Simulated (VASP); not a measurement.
# GaF (F-43m) in VASP: notebook, part 3 of 3

VASP 6.6.1.

### Step 4. Band structure, BLYP

POSCAR

```
GaF
1.0
    0.0000000000      2.5769602800      2.5769602800
    2.5769602800      0.0000000000      2.5769602800
    2.5769602800      2.5769602800      0.0000000000
Ga F
1 1
Direct
    0.2500000000      0.2500000000      0.2500000000
    0.0000000000      0.0000000000      0.0000000000
```

INCAR.step1

```
PREC = Accurate
ENCUT = 520
EDIFF = 1E-7
ISMEAR = -1
SIGMA = 0.05
LREAL = False
LASPH = True
NELM = 100
ALGO = Fast
ISIF = 2
LWAVE = False
LCHARG = True
GGA = B5
ALDAX = 1.0
AGGAX = 1.0
AGGAC = 1.0
ALDAC = 0.0
NBANDS = 17
```

KPOINTS.step1

```
Automatic mesh
0
Gamma
  9 9 9
```

INCAR.step2

```
PREC = Accurate
ENCUT = 520
EDIFF = 1E-7
ISMEAR = 0
SIGMA = 0.05
LREAL = False
LASPH = True
NELM = 100
ALGO = Fast
ISIF = 2
LWAVE = False
LCHARG = False
GGA = B5
ALDAX = 1.0
AGGAX = 1.0
AGGAC = 1.0
ALDAC = 0.0
NBANDS = 17
ICHARG = 11
```

KPOINTS.step2

```
path GXWKGLUWLK,UX
15
line-mode
reciprocal
 0.0000000000  0.0000000000  0.0000000000  G
 0.5000000000  0.0000000000  0.5000000000  X

 0.5000000000  0.0000000000  0.5000000000  X
 0.5000000000  0.2500000000  0.7500000000  W

 0.5000000000  0.2500000000  0.7500000000  W
 0.3750000000  0.3750000000  0.7500000000  K

 0.3750000000  0.3750000000  0.7500000000  K
 0.0000000000  0.0000000000  0.0000000000  G

 0.0000000000  0.0000000000  0.0000000000  G
 0.5000000000  0.5000000000  0.5000000000  L

 0.5000000000  0.5000000000  0.5000000000  L
 0.6250000000  0.2500000000  0.6250000000  U

 0.6250000000  0.2500000000  0.6250000000  U
 0.5000000000  0.2500000000  0.7500000000  W

 0.5000000000  0.2500000000  0.7500000000  W
 0.5000000000  0.5000000000  0.5000000000  L

 0.5000000000  0.5000000000  0.5000000000  L
 0.3750000000  0.3750000000  0.7500000000  K

 0.6250000000  0.2500000000  0.6250000000  U
 0.5000000000  0.0000000000  0.5000000000  X
```

Potentials or basis: VASP PAW PBE potentials, release 64 (Ga_d, F).

Launch:

```
$ cat potpaw_PBE.64/Ga_d/POTCAR potpaw_PBE.64/F/POTCAR > POTCAR
$ cp INCAR.step1 INCAR
$ cp KPOINTS.step1 KPOINTS
$ mpirun -np 1 vasp_std > vasp.out
$ cp INCAR.step2 INCAR
$ cp KPOINTS.step2 KPOINTS
$ mpirun -np 1 vasp_std > vasp.out
```

OUTCAR:

```text
PREC = Accurate
   ENCUT = 520
   EDIFF = 1E-7
   ISMEAR = 0
   LREAL = False
   LASPH = True
   NELM = 100
   ISIF = 2
   GGA = B5
   ICHARG = 11

 ion  position               nearest neighbor table
   1  0.250  0.250  0.250-   2 2.23   2 2.23   2 2.23   2 2.23
   2  0.000  0.000  0.000-   1 2.23   1 2.23   1 2.23   1 2.23

  LATTYP: Found a face centered cubic cell.
 ALAT       =     5.1539205600

  Lattice vectors:

 A1 = (   0.0000000000,   2.5769602800,   2.5769602800)
 A2 = (   2.5769602800,   0.0000000000,   2.5769602800)
 A3 = (   2.5769602800,   2.5769602800,   0.0000000000)

Analysis of symmetry for initial positions (statically):
=====================================================================
 Subroutine PRICEL returns:
 Original cell was already a primitive cell.

 Routine SETGRP: Setting up the symmetry group for a
 face centered cubic supercell.

 Subroutine GETGRP returns: Found 24 space group operations
 (whereof 24 operations were pure point group operations)
 out of a pool of 48 trial point group operations.

The static configuration has the point symmetry T_d .

Analysis of symmetry for dynamics (positions and initial velocities):
=====================================================================
 Subroutine PRICEL returns:
 Original cell was already a primitive cell.

 Routine SETGRP: Setting up the symmetry group for a
 face centered cubic supercell.

 Subroutine GETGRP returns: Found 24 space group operations
 (whereof 24 operations were pure point group operations)
 out of a pool of 48 trial point group operations.

The dynamic configuration has the point symmetry T_d .

 Subroutine INISYM returns: Found 24 space group operations
 (whereof 24 operations are pure point group operations),
 and found     1 'primitive' translations

----------------------------------------------------------------------------------------

                                     Primitive cell

  volume of cell :      34.2258

[... 97 lines left out ...]
   ISMEAR =     0;   SIGMA  =   0.05  broadening in eV -4-tet -1-fermi 0-gaus
   EFERMI_NEDOS =   21; number of points for ismear=-14 and -15
   IALGO  =     68    algorithm
   IMIX   =      4    mixing-type and parameters
     AMIX     =   0.40;   BMIX     =  1.00
     AMIX_MAG =   1.60;   BMIX_MAG =  1.00
  volume/ion in A,a.u.               =      17.11       115.48
  Fermi-wavevector in a.u.,A,eV,Ry     =   1.368675  2.586421 25.487415  1.873272
  Thomas-Fermi vector in A             =   2.494618
   LORBIT       =      0    0 simple, 1 ext, 2 COOP (PROOUT), +10 PAW based schemes
   GGA     = B5    functional components
   LHFCALC =     F    Hartree Fock is set to
   AEXX    =    0.0000 exact exchange contribution
   IVDW    =     0    specifies the selected vdW correction
   LEPSILON=     F    determine dielectric tensor
   LRPA    =     F    only Hartree local field effects (RPA)
 non-spin polarized calculation
 RMM-DIIS sequential band-by-band and
 Gauss-broadening in eV      SIGMA  =   0.05
  energy-cutoff  :      520.00
  volume of cell :       34.23
 maximum number of plane-waves:       941
 NGX is ok and might be reduce to    28

 number of electron      20.0000006 magnetization

 Free energy of the ion-electron system (eV)
  ---------------------------------------------------
  ext. energy  EPLUGINS =         0.00000000
  ---------------------------------------------------
  free energy    TOTEN  =        -6.17895121 eV

  energy without entropy =       -6.17895121  energy(sigma->0) =       -6.17895121

 E-fermi :   3.5891     XC(G=0):  -9.0014

 val. band max:        3.2860077217   @ k =   0.5000   0.0000   0.5000
 cond. band min:       4.3364607286   @ k =   0.5000   0.0000   0.5000
 fundamental gap:      1.0504530070
 Fermi energy:         3.5891319009

 k-point     1 :       0.0000    0.0000    0.0000
  band No.  band energies     occupation
      1     -20.9826      2.00000
      2     -11.0959      2.00000
      3     -11.0959      2.00000
      4     -11.0959      2.00000
      5     -11.0032      2.00000
      6     -11.0032      2.00000
[... 457 lines left out ...]
      4     -11.0009      2.00000
      5     -10.9869      2.00000
      6     -10.9347      2.00000
[... 9 lines left out ...]
     16      19.3577      0.00000
     17      21.6686      0.00000

 [... further k-points ...]
[... 5 lines left out ...]
  --------------------------------------------------------------------------------------
  -------------------------------------------------------------------------------------
  Total        7.7820121      7.7820121      7.7820121      0.0000000     -0.0000000      0.0000000
  in kB      364.2917317    364.2917317    364.2917317      0.0000000     -0.0000000      0.0000000
  external PRESSURE =     364.2917317 kB  Pullay stress =       0.0000000 kB

 VOLUME and BASIS-vectors are now :
 -----------------------------------------------------------------------------
  energy-cutoff  :      520.00
  volume of cell :       34.23
      direct lattice vectors                 reciprocal lattice vectors
     0.000000000  2.576960280  2.576960280    -0.194027050  0.194027050  0.194027050
     2.576960280  0.000000000  2.576960280     0.194027050 -0.194027050  0.194027050
     2.576960280  2.576960280  0.000000000     0.194027050  0.194027050 -0.194027050

 POSITION                                       TOTAL-FORCE (eV/Angst)
 -----------------------------------------------------------------------------------
      1.28848      1.28848      1.28848        -0.000000      0.000000     -0.000000
      0.00000      0.00000      0.00000         0.000000     -0.000000      0.000000
 -----------------------------------------------------------------------------------
    total drift:                               -0.000000     -0.000000      0.000000

  FREE ENERGIE OF THE ION-ELECTRON SYSTEM (eV)
  ---------------------------------------------------
  free  energy   TOTEN  =        -6.1789512069 eV

  energy  without entropy=       -6.1789512069  energy(sigma->0) =       -6.17895121
```

OUTCAR.step1:

```text
PREC = Accurate
   ENCUT = 520
   EDIFF = 1E-7
   ISMEAR = -1
   LREAL = False
[... 703 lines left out ...]
      1.28848      1.28848      1.28848        -0.000000     -0.000000     -0.000000
      0.00000      0.00000      0.00000         0.000000      0.000000      0.000000
 -----------------------------------------------------------------------------------
    total drift:                               -0.000000     -0.000000      0.000000

  FREE ENERGIE OF THE ION-ELECTRON SYSTEM (eV)
  ---------------------------------------------------
  free  energy   TOTEN  =        -6.6589116212 eV

  energy  without entropy=       -6.6589114173  energy(sigma->0) =       -6.65891152
```

Run time: 68 s. Hardware: 1 thread of Intel Xeon Platinum 8488C (Sapphire Rapids), shared host; peak memory 0.2 GiB.

Results:

| Item | Value |
| --- | --- |
| Band gap on the k mesh | 1.27 eV, direct |
| Band gap along the path | 1.05 eV, direct |

Levels at the corners of the path, in eV from the valence-band top:
```csv
point,band 7,band 8,band 9,band 10,band 11,band 12,band 13,band 14
Γ,-5.50,-5.50,-5.50,-5.23,6.73,6.73,6.73,11.64
X,-7.63,-6.16,-6.16,0.00,1.05,6.36,6.36,7.03
X,-7.63,-6.16,-6.16,0.00,1.05,6.36,6.36,7.03
W,-7.46,-6.40,-6.29,-0.01,2.40,4.17,5.21,10.18
W,-7.46,-6.40,-6.29,-0.01,2.40,4.17,5.21,10.18
K,-7.51,-6.51,-6.02,-0.14,2.00,4.25,6.46,8.83
K,-7.51,-6.51,-6.02,-0.14,2.00,4.25,6.46,8.83
Γ,-5.50,-5.50,-5.50,-5.23,6.73,6.73,6.73,11.64
Γ,-5.50,-5.50,-5.50,-5.23,6.73,6.73,6.73,11.64
L,-7.83,-5.74,-5.74,-1.57,1.94,6.62,6.62,11.21
L,-7.83,-5.74,-5.74,-1.57,1.94,6.62,6.62,11.21
U,-7.51,-6.51,-6.02,-0.14,2.00,4.25,6.46,8.83
U,-7.51,-6.51,-6.02,-0.14,2.00,4.25,6.46,8.83
W,-7.46,-6.40,-6.29,-0.01,2.40,4.17,5.21,10.18
W,-7.46,-6.40,-6.29,-0.01,2.40,4.17,5.21,10.18
L,-7.83,-5.74,-5.74,-1.57,1.94,6.62,6.62,11.21
L,-7.83,-5.74,-5.74,-1.57,1.94,6.62,6.62,11.21
K,-7.51,-6.51,-6.02,-0.14,2.00,4.25,6.46,8.83
U,-7.51,-6.51,-6.02,-0.14,2.00,4.25,6.46,8.83
X,-7.63,-6.16,-6.16,0.00,1.05,6.36,6.36,7.03
```

Caveat: the log is that of the step along the path at fixed density, whose energy, stress, charges and moments have no meaning; the PAW data sets were made with another functional, which shifts forces and pressure a little; the mesh misses the band edges, which the band path finds closer together.

### Step 5. Band structure, PW91

POSCAR is that of step 4.

INCAR.step1

```
PREC = Accurate
ENCUT = 520
EDIFF = 1E-6
ISMEAR = -1
SIGMA = 0.05
LREAL = F
LASPH = T
NELM = 60
ALGO = Normal
ISIF = 2
LWAVE = F
LCHARG = T
GGA = 91
```

KPOINTS.step1

```
regular mesh
0
Gamma
  9 9 9
```

INCAR.step2

```
PREC = Accurate
ENCUT = 520
EDIFF = 1E-6
ISMEAR = 0
SIGMA = 0.05
LREAL = F
LASPH = T
NELM = 60
ALGO = Normal
ISIF = 2
LWAVE = F
LCHARG = F
GGA = 91
ICHARG = 11
```

KPOINTS.step2, as its differences from that of step 4:

```diff
@@ -1,3 +1,3 @@
 path GXWKGLUWLK,UX
-15
+20
 line-mode
```

Launch:

```
$ cat potpaw_PBE.64/Ga_d/POTCAR potpaw_PBE.64/F/POTCAR > POTCAR
$ cp INCAR.step1 INCAR
$ cp KPOINTS.step1 KPOINTS
$ mpirun -np 1 vasp_std > vasp.out
$ cp INCAR.step2 INCAR
$ cp KPOINTS.step2 KPOINTS
$ mpirun -np 1 vasp_std > vasp.out
```

Wall time 47 s (1 thread of Intel Xeon Platinum 8488C (Sapphire Rapids), shared host); peak memory 0.22 GiB.

It converged, with:

| Property | Result |
| --- | --- |
| Band gap on the k mesh | 1.02 eV, direct |
| Band gap along the path | 0.80 eV, direct |

Levels at the corners of the path, in eV from the valence-band top:
```csv
point,band 6,band 7,band 8,band 9,band 10,band 11,band 12,band 13,band 14
Γ,-14.41,-5.58,-5.58,-5.58,-5.37,6.67,6.67,6.67,11.28
X,-14.38,-7.71,-6.24,-6.24,0.00,0.80,6.26,6.26,6.64
X,-14.38,-7.71,-6.24,-6.24,0.00,0.80,6.26,6.26,6.64
W,-14.33,-7.53,-6.50,-6.38,-0.01,2.14,4.05,4.97,9.97
W,-14.33,-7.53,-6.50,-6.38,-0.01,2.14,4.05,4.97,9.97
K,-14.34,-7.59,-6.60,-6.10,-0.15,1.75,4.05,6.36,8.52
K,-14.34,-7.59,-6.60,-6.10,-0.15,1.75,4.05,6.36,8.52
Γ,-14.41,-5.58,-5.58,-5.58,-5.37,6.67,6.67,6.67,11.28
Γ,-14.41,-5.58,-5.58,-5.58,-5.37,6.67,6.67,6.67,11.28
L,-14.37,-7.92,-5.82,-5.82,-1.63,1.70,6.54,6.54,10.80
L,-14.37,-7.92,-5.82,-5.82,-1.63,1.70,6.54,6.54,10.80
U,-14.34,-7.59,-6.60,-6.10,-0.15,1.75,4.05,6.36,8.52
U,-14.34,-7.59,-6.60,-6.10,-0.15,1.75,4.05,6.36,8.52
W,-14.33,-7.53,-6.50,-6.38,-0.01,2.14,4.05,4.97,9.97
W,-14.33,-7.53,-6.50,-6.38,-0.01,2.14,4.05,4.97,9.97
L,-14.37,-7.92,-5.82,-5.82,-1.63,1.70,6.54,6.54,10.80
L,-14.37,-7.92,-5.82,-5.82,-1.63,1.70,6.54,6.54,10.80
K,-14.34,-7.59,-6.60,-6.10,-0.15,1.75,4.05,6.36,8.52
U,-14.34,-7.59,-6.60,-6.10,-0.15,1.75,4.05,6.36,8.52
X,-14.38,-7.71,-6.24,-6.24,0.00,0.80,6.26,6.26,6.64
```

Caveat: the log is that of the step along the path at fixed density, whose energy, stress, charges and moments have no meaning; the PAW data sets were made with another functional, which shifts forces and pressure a little; the mesh misses the band edges, which the band path finds closer together. PW91 gaps usually lie below the measured ones, often by a third to a half.

### Step 6. For comparison

An earlier run on the cell as given: functional PBE; potentials or basis VASP PAW PBE potentials, release 64 (Ga_d, F); cutoff 520 eV; k mesh 9 × 9 × 9; occupations fermi-dirac, width 0.05 eV; no spin polarisation.

* Pressure: 14.5 GPa
* Band gap on the k mesh: 1.01 eV, direct

### Step 7. The runs side by side

| task | level | gap on the mesh (eV) | pressure (GPa) |
| --- | --- | --- | --- |
| band structure | RPBE | 1.03 | - |
| band structure | revPBE | 1.02 | 16.6 |
| band structure | BLYP | 1.27 | - |
| band structure | PW91 | 1.02 | - |
| single point | PBE | 1.01 | 14.5 |

Alike in all rows: potentials or basis VASP PAW PBE potentials, release 64 (Ga_d, F); no spin polarisation; cell as given; k mesh 9 × 9 × 9; cutoff (eV) 520; smearing fermi-dirac 0.05 eV.

On the cell as given the gap runs from 0.80 eV (revPBE) to 1.05 eV (BLYP).

Caveats: the mesh misses the band edges, which the band path finds closer together (some runs); the PAW data sets were made with another functional, which shifts forces and pressure a little (some runs); so large a pressure means that the cell lies far from this level's equilibrium, or that cutoff or potentials fall short (some runs); the potentials were made for another functional, which shifts forces and pressure (some runs); an odd mesh through Γ misses points on the zone boundary, where band edges often lie (some runs).

Total energies depend on the potentials used, so only differences within one code and one set of settings carry meaning.
